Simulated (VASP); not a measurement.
Method: PBEsol GGA, VASP's PBE PAW potentials (set 64) (plane waves; VASP).

A VASP calculation is set up with these files.

### INCAR
```
# general
SYSTEM =HfO2
PREC   =Accurate
ENCUT  =620
LREAL  =.False.
LASPH  =.True.

# electronic loop
EDIFF  =1E-6
NELM   =100
ALGO   =Normal
LMAXMIX=6

# smearing
ISMEAR =0
SIGMA  =0.05

# functional
GGA    =PS

# ions
IBRION =2
NSW    =40
ISIF   =3
EDIFFG =-0.02
PSTRESS=50

# output
LWAVE  =.False.
LCHARG =.False.
```

KPOINTS:
```
Automatic
0
Gamma
  8 8 8
0 0 0
```

File POSCAR:
```
HfO2
1
   -0.0000000000     2.4946180855     2.4946180855
    2.4946180855     0.0000000000     2.4946180855
    2.4946180855     2.4946180855     0.0000000000
Hf O
1 2
Direct
  0.0000000000   0.0000000000   0.0000000000
  0.2500000000   0.2500000000   0.2500000000
  0.7500000000   0.7500000000   0.7500000000
```

POTCAR, in this order: Hf_pv O (PBE.64 set). Program: vasp_std.

Unless said otherwise, spin-orbit coupling is left out, though it shifts the bands of the heavy elements here.

**Question.** What does the run give for the energy per atom (σ→0), pressure, band gap (on the k-mesh)?

**Answer.** 
```json
{
  "energy per atom (σ→0)": "-10.544 eV/atom",
  "band gap (on the k-mesh)": "3.80 eV",
  "pressure": "4.98 GPa"
}
```

**OSZICAR**
```
...
DAV:   7    -0.316735380204E+02    0.11547E+00   -0.69648E-01  1087   0.806E+00    0.294E+01
DAV:   8    -0.316414714846E+02    0.32067E-01   -0.15684E-01  1087   0.428E+00    0.504E+00
DAV:   9    -0.316334089801E+02    0.80625E-02   -0.30532E-02  1059   0.163E+00    0.179E+00
DAV:  10    -0.316331959638E+02    0.21302E-03   -0.35662E-03  1150   0.479E-01    0.268E-01
DAV:  11    -0.316331763513E+02    0.19612E-04   -0.22159E-04   982   0.129E-01    0.172E-01
DAV:  12    -0.316331774661E+02   -0.11148E-05   -0.20007E-05  1158   0.363E-02    0.180E-02
DAV:  13    -0.316331776918E+02   -0.22568E-06   -0.14996E-06   813   0.103E-02
   1 F= -.30664227E+02 E0= -.30664227E+02  d E =-.306642E+02
```

The compound is HfO2 in the fluorite structure, the high-temperature cubic form, which is unstable at 0 K; the monoclinic form is the stable one at ambient pressure. It was relaxed first under an external pressure of 5 GPa. With PSTRESS set, F and E0 in the last line of OSZICAR include the PV term, so they are enthalpies; the energy per atom in the answer leaves that term out.
